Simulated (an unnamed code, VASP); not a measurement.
**Cross-check of SiTe2 between VASP and the unnamed code**

Wanted: the spread between two codes on one cell, functional and k mesh. The cell is taken from a series of runs on this material, whose earlier steps may have relaxed, scaled, displaced or heated it; both programs get it as it stands.

Calculated with the unnamed code; plane waves, with VASP 6.6.1 beside it; PBE.

## 1. Starting point

The cell holds 3 atoms: 1 Si and 2 Te. Its edges and angles: a = 3.614 Å, b = 3.614 Å, c = 31.000 Å, α = 90.0°, β = 90.0°, γ = 120.0°. Vacuum lies along c.

## 2. The unnamed code: zone-centre phonons, PBE

The unnamed code runs on its PAW soft_1 files.

Second derivatives magnify differences that forces hide, and they need a tight electronic threshold.

Input file input.yaml:

```yaml
crystal:
  lattice:
    - [3.6138216524, 0.0, 0.0]
    - [-1.8069108262, 3.1296613557, 0.0]
    - [0.0, 0.0, 31.0]
  atoms:
    - { symbol: Si, position: [0.3333333333, 0.6666666667, 0.3225806452] }
    - { symbol: Te, position: [0.6666666667, 0.3333333333, 0.3836030279] }
    - { symbol: Te, position: [0.6666666667, 0.3333333333, 0.2615582625] }
  periodic: [true, true, false]
kpoints:
  mp_grid: { grid: [15, 15, 1] }
hamiltonian:
  xc: pbe
  pseudopotentials: { kind: paw, paw: { folder: soft_1 } }
scf:
  occupations: { method: methfessel_paxton, width: 0.2 }
output:
  eigenvalues: true
phonons:
  method: dfpt
```

Command:

```console
$ dft run input.yaml --threads 4 --pin off --max-ram 16384MiB --backend cpu --events-out ev --progress --plain --runs-dir out
```

Numbers of over 12 decimals in the logs are rounded to 6 here.

What it wrote:

```text
Warning: crystal.symmetry: narrowed to the stabiliser of the run's FFT grids — unitary ops 12 → 6. A phonons.method: dfpt run fills in the rows of the dynamical matrix that it does not solve by its symmetry operations, which is exact only for operations that map its FFT grids onto themselves: filled in by any other, the frequencies could depend on the order in which like atoms are typed, or, by more than the grids' own error, on where the crystal sits among the grids' points. Excluded: 6 operations. The run can therefore solve more perturbations, solve them on more k-points, or both, and cost more. [rest of the remark cut]
Engine: dft, aarch64-unknown-linux-gnu
Pseudopotentials: kind: paw
Pseudopotential: Si, paw, valence charge 4, recommended cutoff 420 eV (normal), soft_1/Si.paw
Pseudopotential: Te, paw, valence charge 16, recommended cutoff 420 eV (normal), soft_1/Te.paw
Functional definition: PBE
  parameter kappa = 0.804
  parameter beta = 0.066725
  exchange = pbe_x(kappa = kappa, mu = beta*pi^2/3)
  correlation = pbe_c(beta = beta)
Crystal: 3 atoms, lattice volume = 350.611 Å³
Basis set: ecut = 420 eV, 6727 PW (Γ), exchange–correlation on 50×50×432 points (8 copies of the dense FFT grid, shifted against one another)
Bands: 22, of which v1, the nominal top of the filled ones, is band 18 counted from 1 (17 counted from 0)
Symmetry: 12 space group operations
k-points: 64 of 225 (irreducible under 2 space group operations, time reversal used)
Non-local potential: Si, projectors of the file, l = 0: 2, l = 1: 2, l = 2: 1
Non-local potential: Te, projectors of the file, l = 0: 2, l = 1: 2, l = 2: 2, l = 3: 1
PAW form: soft (Blöchl's): semilocal exchange-correlation on the pseudo side does not see the compensation charge
PAW one-centre angular grid: Si, 110 points (default); XC on 64 Gauss nodes
PAW one-centre angular grid: Te, 590 points (default); XC on 64 Gauss nodes
Initial density: superposition of atomic densities (neutral atoms: chi_scale 0, normalization atom)
Initial wavefunctions: pseudopotential atomic-orbital guess
Functional: x = pbe(κ = 0.804, μ = 0.219515), c = pbe(β = 0.066725)
iter 1 solved again at ethr=1.47e-3 eV; its pass at ethr=3.10e-3 eV (dr2=5.29e-1 eV) is discarded
SCF iter   1: F=—  HF=-14595.116481 eV  |F-HF|=—  |Δ(HF+E_count)|=         —  Δρ=8.36e-3  dr2=5.49e-1  ethr=1.47e-3  ⟨swp⟩=1.4  Hψ=13030  notcnv=0
preconditioner: auto → LDOS  [metal: Δε(μ)=0.081 eV  Ē_g=7.901 eV  σ=0.200 eV  W_gap=0.33  n_scr=18 (ndim 8)  ℏωp=7.9 eV  f_vac=0.732  D(μ)=1.57/eV (n_scr^D=8)  β→1.0]
SCF iter   2: F=—  HF=-14595.058521 eV  |F-HF|=—  |Δ(HF+E_count)|=   5.80e-2  S|Δr|=    0.00e0  Δρ=3.24e-3  dr2=1.92e-1  ethr=1.47e-3  ⟨swp⟩=4.1  Hψ=3287  notcnv=0  defer=2
SCF iter   3: F=—  HF=-14595.031483 eV  |F-HF|=—  |Δ(HF+E_count)|=   2.70e-2  S|Δr|=    0.00e0  Δρ=1.26e-3  dr2=1.48e-2  ethr=5.35e-4  ⟨swp⟩=3.5  Hψ=3437  notcnv=0  defer=7
SCF iter   4: F=—  HF=-14595.028793 eV  |F-HF|=—  |Δ(HF+E_count)|=   2.69e-3  S|Δr|=    0.00e0  Δρ=1.82e-4  dr2=2.19e-4  ethr=4.12e-5  ⟨swp⟩=3.9  Hψ=3041  notcnv=0  defer=7
SCF iter   5: F=—  HF=-14595.028851 eV  |F-HF|=—  |Δ(HF+E_count)|=   5.80e-5  S|Δr|=    0.00e0  Δρ=3.92e-5  dr2=4.85e-6  ethr=6.09e-7  ⟨swp⟩=3.5  Hψ=2961  notcnv=0  defer=7
SCF iter   6: F=—  HF=-14595.028858 eV  |F-HF|=—  |Δ(HF+E_count)|=   7.44e-6  S|Δr|=    0.00e0  Δρ=6.29e-6  dr2=1.70e-7  ethr=1.35e-8  ⟨swp⟩=3.7  Hψ=3405  notcnv=0  defer=7
SCF iter   7: F=—  HF=-14595.028904 eV  |F-HF|=—  |Δ(HF+E_count)|=   4.55e-5  S|Δr|=    0.00e0  Δρ=1.42e-6  dr2=8.36e-9  ethr=4.72e-10  ⟨swp⟩=3.1  Hψ=3012  notcnv=0  defer=7
SCF iter   8: F=—  HF=-14595.028904 eV  |F-HF|=—  |Δ(HF+E_count)|=   1.99e-8  S|Δr|=    0.00e0  Δρ=2.91e-7  dr2=2.30e-10  ethr=2.32e-11  ⟨swp⟩=3.1  Hψ=3149  notcnv=0  defer=7
SCF iter   9: F=—  HF=-14595.028904 eV  |F-HF|=—  |Δ(HF+E_count)|=   1.94e-9  S|Δr|=    0.00e0  Δρ=7.54e-8  dr2=2.11e-11  ethr=1.00e-12  ⟨swp⟩=3.3  Hψ=3061  notcnv=0  defer=7
SCF iter  10: F=-14595.028904 eV  HF=-14595.028904 eV  |F-HF|=3.27e-11  |Δ(HF+E_count)|=  6.49e-10  S|Δr|=    0.00e0  Δρ=1.18e-8  dr2=6.35e-13  ethr=1.00e-12  ⟨swp⟩=15.4  Hψ=11466  notcnv=0
SCF 1 converged in 10 iterations: F = -14595.028904 eV  dr2 = 6.35e-13
  greatest PAW one-centre occupation: 0.998 electrons in one spin orbital (limit 2), on the Te atom at site 2 (counted from 0), in its partial waves of l = 2
DFPT response loops at Γ: preconditioner auto → none (partly filled bands, converged f_vac=0.736); β = 0.50; Broyden in place of MSR1
SCF converged after 10 iterations
Stability not checked: this state was not tested for a lower state beside it, because cold or Methfessel-Paxton smearing, or corrected tetrahedra, fill the levels in a way that the test cannot read (fill_not_monotonic; see scf.lower_state_search)
Free energy (F): -14595.028904 eV
Harris-Foulkes:  -14595.028904 eV  (|F-HF|=3.27e-11)
Internal energy: -14595.030423 eV  (E = F + TS)
E sigma→0 (E₀):  -14595.029284 eV
Entropy (-TS):   0.001520 eV (0.507 meV/atom)
Fermi energy:    -4.948175 eV
Step filling:    the computed levels leave a gap of 0.0000 eV = 0.0 smearing widths at the electron count; against every level under it full and every level over it empty, smearing changes F+E_penalty+E_count by +0.228 meV and its σ→0 estimate by -0.151 meV
--- Per-component energies (eV) ---
  E_band       = -992.505908
  E_kinetic    = 382.256715
  E_local      = -61523.274674  (includes V_loc(G=0)·N_el)
  E_nonlocal   = 152.319726
  E_hartree    = 30517.731159
  E_xc         = -300.603091
  E_vxc        = -250.394023  (∫ρ·V_xc dr)
  E_paw        = -9850.982991  (= ΣΔE_a)
  E_vpaw       = -788.876225  (= ΣTr[D̂ρ^β])
  E_aug_tail   = 0.000217  (compensation charges beyond the density's cutoff)
  E_ewald      = 26027.522515
  E_smearing   = 0.001520  (= −TS)
  E_closure    = 0.000000  (closes the sum)
  Σ components = -14595.028904   (vs F -14595.028904, Δ=0.00e0)
--- Band table (eV; the first three rows and the last of 64) ---
  k-point 0: bands = [... 14 lower, -4.5125, -4.5125, -3.7151, -3.3362, -3.3362, -1.4753, -1.4753, -0.8885]
  k-point 1: bands = [... 14 lower, -5.2443, -4.6713, -3.8420, -3.4416, -3.3744, -1.6535 (-1.6535°), -1.3273, -0.7368]
  k-point 2: bands = [... 14 lower, -6.4181, -5.0444, -4.9023, -3.7145, -3.2379, -2.0014, -1.0231, -0.4979]
  k-point 63: bands = [... 14 lower, -8.8059, -8.3302, -6.6866, -5.7931, -4.7768, -2.6744, -0.8360, -0.6807]
  ° read free of the cell's end (the report's vacuum.weakly_bound_levels)
--- Phonons (Γ-DFPT): 6 representative perturbations + reference, on 64 of 225 k-points (Σ response iterations 23) ---
  ASR residual: 3.808e-5 → 0.000e0 eV/Å²; symmetrization residual: 1.179e-5 eV/Å²
  The last average, over the group as it would stand without the narrowing to the FFT grids, took up to 2.176e-6 eV/Å² of the zone centre's force constants
  ASR residual per site (eV/Å²): 2.95e-5 3.80e-5 3.81e-5
  Γ frequencies (cm⁻¹): 0.00 0.00 0.00 47.67 47.67 117.61 138.77 152.58 152.58
  non-analytic LO–TO correction: not included (Born effective charges unavailable; polar crystals: no LO–TO splitting at Γ)
```

It took 83 s on 4 threads of Arm Neoverse V2, shared host; peak memory 1.8 GiB.

(Part 1 of 2 ends here.)

[Lines on the potential files, build, host, timing and source positions are cut from VASP's logs without a mark.]

[Logs are printed without paths, hosts, clocks, repeated set-up lines and the standing remarks that a program may print on its own settings, such as how far it seeks lower states.]

[Hosts, paths, dates, database ids (printed as entryN), source tags and the programs' standing remarks are cut or masked in the printed files.]

[VASP runs that did not converge can be left out without a line of their own.]
